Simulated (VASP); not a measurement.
# ThGe2 (P6/mmm) in VASP: a series of runs

The runs below take ThGe2 through single point, relaxation of shape and atoms at fixed volume, with PBE.

Everything below comes from runs of VASP 6.6.1. Logs are shortened: lines on timing, memory, paths and dates and some standing lists are left out, and cuts for length are marked.

## Step 1: The cell of the first run

The structure is hexagonal, space group P6/mmm (No. 191). The conventional cell has a = 4.275 Å, b = 4.275 Å, c = 4.629 Å, α = 90.00°, β = 90.00°, γ = 120.00°. Within 4.4 Å of Th (site symmetry 6/mmm) lie 12 Ge at 3.38 Å and 6 Th at 4.27 Å. Within 3.4 Å of Ge (site symmetry -6m2) lie 3 Ge at 2.47 Å and 6 Th at 3.38 Å.

## Step 2: Single point, PBE

Input file INCAR:

```
SYSTEM = ThGe2
  PREC = Accurate
  ENCUT = 520
  EDIFF = 1E-7
  ISMEAR = 0
  SIGMA = 0.05
  LREAL = .False.
  LASPH = .True.
  NELM = 100
  ALGO = Normal
  ISIF = 2
  LWAVE = .False.
  LCHARG = .False.
  GGA = PE
  NBANDS = 27
```

Input file KPOINTS:

```
Automatic mesh
0
Gamma
  6 6 4
  0 0 0
```

Input file POSCAR:

```
ThGe2
1.0
    4.2748859897      0.0000000000      0.0000000000
   -2.1374429948      3.7021598653      0.0000000000
    0.0000000000      0.0000000000      4.6286843742
Th Ge
1 2
Direct
    0.0000000000      0.0000000000      0.0000000000
    0.3333333333      0.6666666667      0.5000000000
    0.6666666667      0.3333333333      0.5000000000
```

Potentials or basis: VASP PAW PBE potentials, release 64 (Th, Ge_d).

Run with:

```
$ cat potpaw_PBE.64/Th/POTCAR potpaw_PBE.64/Ge_d/POTCAR > POTCAR
$ mpirun -np 1 vasp_std > vasp.out
```

OUTCAR:

```text
SYSTEM = ThGe2
   PREC = Accurate
   ENCUT = 520
   EDIFF = 1E-7
   ISMEAR = 0
   LREAL = .False.
   LASPH = .True.
   NELM = 100
   ISIF = 2
   GGA = PE

 ion  position               nearest neighbor table
   1  0.000  0.000  0.000-
   2  0.333  0.667  0.500-   3 2.47   3 2.47   3 2.47
   3  0.667  0.333  0.500-   2 2.47   2 2.47   2 2.47

  LATTYP: Found a hexagonal cell.
 ALAT       =     4.2748859897
 C/A-ratio  =     1.0827620632

  Lattice vectors:

 A1 = (   4.2748859897,   0.0000000000,   0.0000000000)
 A2 = (  -2.1374429948,   3.7021598653,   0.0000000000)
 A3 = (   0.0000000000,   0.0000000000,   4.6286843742)

Analysis of symmetry for initial positions (statically):
=====================================================================
 Subroutine PRICEL returns:
 Original cell was already a primitive cell.

 Routine SETGRP: Setting up the symmetry group for a
 hexagonal supercell.

 Subroutine GETGRP returns: Found 24 space group operations
 (whereof 24 operations were pure point group operations)
 out of a pool of 24 trial point group operations.

The static configuration has the point symmetry D_6h.

Analysis of symmetry for dynamics (positions and initial velocities):
=====================================================================
 Subroutine PRICEL returns:
 Original cell was already a primitive cell.

 Routine SETGRP: Setting up the symmetry group for a
 hexagonal supercell.

 Subroutine GETGRP returns: Found 24 space group operations
 (whereof 24 operations were pure point group operations)
 out of a pool of 24 trial point group operations.

The dynamic configuration has the point symmetry D_6h.

 Subroutine INISYM returns: Found 24 space group operations
 (whereof 24 operations are pure point group operations),
 and found     1 'primitive' translations

----------------------------------------------------------------------------------------

                                     Primitive cell

  volume of cell :      73.2550

  direct lattice vectors                    reciprocal lattice vectors
     4.274885990  0.000000000  0.000000000     0.233924367  0.135056296  0.000000000
    -2.137442995  3.702159865  0.000000000     0.000000000  0.270112593  0.000000000
     0.000000000  0.000000000  4.628684374     0.000000000  0.000000000  0.216044111

  length of vectors
     4.274885990  4.274885990  4.628684374     0.270112593  0.270112593  0.216044111

  position of ions in fractional coordinates (direct lattice)
     0.000000000  0.000000000  0.000000000
     0.333333333  0.666666667  0.500000000
     0.666666667  0.333333333  0.500000000

  ion indices of the primitive-cell ions
   primitive index   ion index
                 1           1
                 2           2
                 3           3

----------------------------------------------------------------------------------------

 KPOINTS: Automatic mesh

Automatic generation of k-mesh.
 Grid dimensions read from file:
 generate k-points for:    6    6    4

 Generating k-lattice:

  Cartesian coordinates                     Fractional coordinates (reciprocal lattice)
     0.038987395  0.022509383  0.000000000     0.166666667 -0.000000000  0.000000000
     0.000000000  0.045018765  0.000000000     0.000000000  0.166666667  0.000000000
     0.000000000  0.000000000  0.054011028     0.000000000  0.000000000  0.250000000

  Length of vectors
     0.045018765  0.045018765  0.054011028

  Shift w.r.t. Gamma in fractional coordinates (k-lattice)
     0.000000000  0.000000000  0.000000000

 Subroutine IBZKPT returns following result:
 ===========================================

 Found     21 irreducible k-points:

 Following reciprocal coordinates:
            Coordinates               Weight
  0.000000  0.000000  0.000000      1.000000
  0.166667 -0.000000  0.000000      6.000000
  0.333333  0.000000  0.000000      6.000000
  0.500000 -0.000000  0.000000      3.000000
  0.166667  0.166667  0.000000      6.000000
  0.333333  0.166667  0.000000     12.000000
[... 13 lines left out ...]
  0.333333  0.166667  0.500000     12.000000
  0.333333  0.333333  0.500000      2.000000
   k-points           NKPTS =     21   k-points in BZ     NKDIM =     21   number of bands    NBANDS=     27
   number of dos      NEDOS =    301   number of ions     NIONS =      3
   total plane-waves  NPLWV =  36864
   dimension x,y,z NGX =    32 NGY =   32 NGZ =   36
   dimension x,y,z NGXF=    64 NGYF=   64 NGZF=   72
   ions per type =               1   2
   NGX,Y,Z   is equivalent  to a cutoff of  12.44, 12.44, 12.93 a.u.
   NGXF,Y,Z  is equivalent  to a cutoff of  24.89, 24.89, 25.86 a.u.
 SYSTEM =  ThGe2
   PREC   = accura    normal or accurate (medium, high low for compatibility)
   ISTART =      0    job   : 0-new  1-cont  2-samecut
   ICHARG =      2    charge: 1-file 2-atom 10-const
   ISPIN  =      1    spin polarized calculation?
   LNONCOLLINEAR =      F non collinear calculations
   LSORBIT =      F    spin-orbit coupling
   LASPH  =      T    aspherical Exc in radial PAW
   ENCUT  =  520.0 eV  38.22 Ry    6.18 a.u.   7.95  7.95  8.61*2*pi/ulx,y,z
   NELM   =    100;   NELMIN=  2; NELMDL= -5     # of ELM steps
   EDIFF  = 0.1E-06   stopping-criterion for ELM
   LREAL  =      F    real-space projection
   EDIFFG = 0.1E-05   stopping-criterion for IOM
   NSW    =      0    number of steps for IOM
   IBRION =     -1    ionic relax: 0-MD 1-quasi-New 2-CG
   NFREE  =      0    steps in history (QN), initial steepest desc. (CG)
   ISIF   =      2    stress and relaxation
   ISYM   =      2    0-nonsym 1-usesym 2-fastsym
   POTIM  = 0.5000    time-step for ionic-motion
   TEBEG  =    0.0;   TEEND  =   0.0 temperature during run
   PSTRESS=    0.0 pullay stress
   NELECT =      40.0000    total number of electrons
   NUPDOWN=      -1.0000    fix difference up-down
   EMIN   =  10.00;   EMAX   =-10.00  energy-range for DOS
   EFERMI =   0.00;   METHOD = LEGACY
   ISMEAR =     0;   SIGMA  =   0.05  broadening in eV -4-tet -1-fermi 0-gaus
   EFERMI_NEDOS =   21; number of points for ismear=-14 and -15
   IALGO  =     38    algorithm
   IMIX   =      4    mixing-type and parameters
     AMIX     =   0.40;   BMIX     =  1.00
     AMIX_MAG =   1.60;   BMIX_MAG =  1.00
  volume/ion in A,a.u.               =      24.42       164.78
  Fermi-wavevector in a.u.,A,eV,Ry     =   1.338081  2.528606 24.360698  1.790461
  Thomas-Fermi vector in A             =   2.466579
   LORBIT       =      0    0 simple, 1 ext, 2 COOP (PROOUT), +10 PAW based schemes
   GGA     = PE    functional components
   LHFCALC =     F    Hartree Fock is set to
   AEXX    =    0.0000 exact exchange contribution
   IVDW    =     0    specifies the selected vdW correction
   LEPSILON=     F    determine dielectric tensor
   LRPA    =     F    only Hartree local field effects (RPA)
 non-spin polarized calculation
 Gauss-broadening in eV      SIGMA  =   0.05
  energy-cutoff  :      520.00
  volume of cell :       73.25
 maximum number of plane-waves:      1998
 NGX is ok and might be reduce to    32
   NGX = 15   NGY = 15   NGZ = 17

 number of electron      39.9999997 magnetization

 Free energy of the ion-electron system (eV)
  ---------------------------------------------------
  ext. energy  EPLUGINS =         0.00000000
  ---------------------------------------------------
  free energy    TOTEN  =       -17.54633812 eV

  energy without entropy =      -17.54188009  energy(sigma->0) =      -17.54410911

 E-fermi :   7.0662     XC(G=0): -10.7981

 val. band max:        7.0616430366   @ k =   0.3333   0.0000   0.0000
 cond. band min:       7.0902051089   @ k =   0.3333   0.0000   0.0000
 fundamental gap:      0.0285620724
 Fermi energy:         7.0661749018

 k-point     1 :       0.0000    0.0000    0.0000
  band No.  band energies     occupation
      1     -33.1929      2.00000
      2     -17.6686      2.00000
      3     -17.6686      2.00000
      4     -17.6078      2.00000
      5     -17.5799      2.00000
      6     -17.5799      2.00000
[... 19 lines left out ...]
     26       9.2530      0.00000
     27       9.3148      0.00000

 k-point     2 :       0.1667   -0.0000    0.0000
  band No.  band energies     occupation
      1     -33.1893      2.00000
      2     -17.6971      2.00000
      3     -17.6918      2.00000
      4     -17.6176      2.00000
      5     -17.5831      2.00000
      6     -17.5751      2.00000
[... 19 lines left out ...]
     26       9.0511      0.00000
     27       9.0926      0.00000

 k-point     3 :       0.3333    0.0000    0.0000
  band No.  band energies     occupation
      1     -33.1820      2.00000
      2     -17.7349      2.00000
      3     -17.7290      2.00000
      4     -17.6181      2.00000
      5     -17.5890      2.00000
      6     -17.5644      2.00000
[... 19 lines left out ...]
     26       8.9878      0.00000
     27       9.0114      0.00000

 k-point     4 :       0.5000   -0.0000    0.0000
  band No.  band energies     occupation
      1     -33.1783      2.00000
      2     -17.7497      2.00000
      3     -17.7443      2.00000
      4     -17.6167      2.00000
      5     -17.5918      2.00000
      6     -17.5581      2.00000
[... 19 lines left out ...]
     26       8.9460      0.00000
     27       9.0070      0.00000
[... 426 lines left out ...]
      4     -17.6260      2.00000
      5     -17.5897      2.00000
      6     -17.5663      2.00000
[... 19 lines left out ...]
     26       8.8548      0.00000
     27       8.9492      0.00000

 k-point    20 :       0.3333    0.1667    0.5000
  band No.  band energies     occupation
      1     -33.1758      2.00000
      2     -17.7770      2.00000
      3     -17.7037      2.00000
      4     -17.6324      2.00000
      5     -17.5950      2.00000
      6     -17.5501      2.00000
[... 19 lines left out ...]
     26       8.9733      0.00000
     27       9.2658      0.00000

 k-point    21 :       0.3333    0.3333    0.5000
  band No.  band energies     occupation
      1     -33.1740      2.00000
      2     -17.7947      2.00000
      3     -17.6666      2.00000
      4     -17.6666      2.00000
      5     -17.5972      2.00000
      6     -17.5261      2.00000
[... 19 lines left out ...]
     26       8.9864      0.00000
     27       9.4539      0.00000

------------------------ aborting loop because EDIFF is reached ----------------------------------------

  FORCE on cell =-STRESS in cart. coord.  units (eV):
  Direction    XX          YY          ZZ          XY          YZ          ZX
  --------------------------------------------------------------------------------------
  -------------------------------------------------------------------------------------
  Total        0.1363530      0.1363530     -5.4933771      0.0000000      0.0000000      0.0000000
  in kB        2.9822076      2.9822076   -120.1469425      0.0000000      0.0000000      0.0000000
  external PRESSURE =     -38.0608424 kB  Pullay stress =       0.0000000 kB

 VOLUME and BASIS-vectors are now :
 -----------------------------------------------------------------------------
  energy-cutoff  :      520.00
  volume of cell :       73.25
      direct lattice vectors                 reciprocal lattice vectors
     4.274885990  0.000000000  0.000000000     0.233924367  0.135056296  0.000000000
    -2.137442995  3.702159865  0.000000000     0.000000000  0.270112593  0.000000000
     0.000000000  0.000000000  4.628684374     0.000000000  0.000000000  0.216044111

 POSITION                                       TOTAL-FORCE (eV/Angst)
 -----------------------------------------------------------------------------------
      0.00000      0.00000      0.00000         0.000000      0.000000      0.000000
     -0.00000      2.46811      2.31434         0.000000     -0.000000      0.000000
      2.13744      1.23405      2.31434        -0.000000      0.000000      0.000000
 -----------------------------------------------------------------------------------
    total drift:                                0.000000      0.000000      0.000000

  FREE ENERGIE OF THE ION-ELECTRON SYSTEM (eV)
  ---------------------------------------------------
  free  energy   TOTEN  =       -17.5463381166 eV

  energy  without entropy=      -17.5418800944  energy(sigma->0) =      -17.54410911
```

Run time: 30 s. Hardware: 1 thread of AMD EPYC 9R45 (Zen 5), shared host; peak memory 0.18 GiB.

Results:

- Free energy: -17.5463 eV
- Pressure: -3.8 GPa
- Band gap on the k mesh: zero (bands 20 and 21 overlap by 1.39 eV)

Levels at points of the mesh, in eV from the Fermi level:
| k point | band 17 | band 18 | band 19 | band 20 | band 21 | band 22 | band 23 | band 24 |
| --- | --- | --- | --- | --- | --- | --- | --- | --- |
| (0.00, 0.00, 0.00) | -2.83 | -2.83 | -2.48 | -1.86 | 0.62 | 0.62 | 1.42 | 1.42 |
| (0.50, 0.00, 0.00) | -3.47 | -3.02 | -2.49 | -0.40 | 0.83 | 1.10 | 1.40 | 1.40 |
| (0.00, 0.00, 0.50) | -2.48 | -2.36 | -2.36 | -0.51 | -0.51 | 0.32 | 0.48 | 0.48 |
| (0.50, 0.00, 0.50) | -4.16 | -3.16 | -2.04 | -0.57 | 1.40 | 1.49 | 1.66 | 1.76 |

Caveat: the stress differs along the axes, from -12 to 0 GPa; spin-orbit coupling is left out, which moves the levels of the heavy elements.

(Continued in part 2 of 2.)

The gap in the log of VASP goes by the Fermi energy; the results here count the filled bands.